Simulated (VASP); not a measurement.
Given:

```xyz
2
Lattice="2.7366 0.0000 0.0000 -1.3683 2.3699 0.0000 0.0000 0.0000 4.3949" Properties=species:S:1:pos:R:3 pbc="T T T"
Tc    -0.0455     1.5334     1.1083
Tc     1.4138     0.8365     3.2866
```

Calculation: revPBE GGA, VASP's PBE PAW potentials (set 64) (plane waves; VASP). Numerical set-up: 300 eV cut-off, 12×12×7 Γ-centred mesh, Gaussian smearing of 0.10 eV, potentials Tc_pv.

At this cut-off the stress carries a Pulay error, which pulls relaxed volumes low.

Question: Which forces act on the atoms, in eV/Å?

Answer: 
```csv
atom,Fx,Fy,Fz
Tc1,0.256,0.292,-0.019
Tc2,-0.256,-0.292,0.019
```

Question: Give the stress tensor in GPa (positive for a compressed cell).

Answer: 
```
 7.57   1.48  -0.46
 1.48   4.06  -0.43
-0.46  -0.43   4.97
```
The pressure is its mean diagonal, 5.53 GPa.

The structure comes from a computed database's Tc entry; how it stands against other phases isn't given here. The cell was not relaxed at this level, atoms are displaced from their ideal sites.
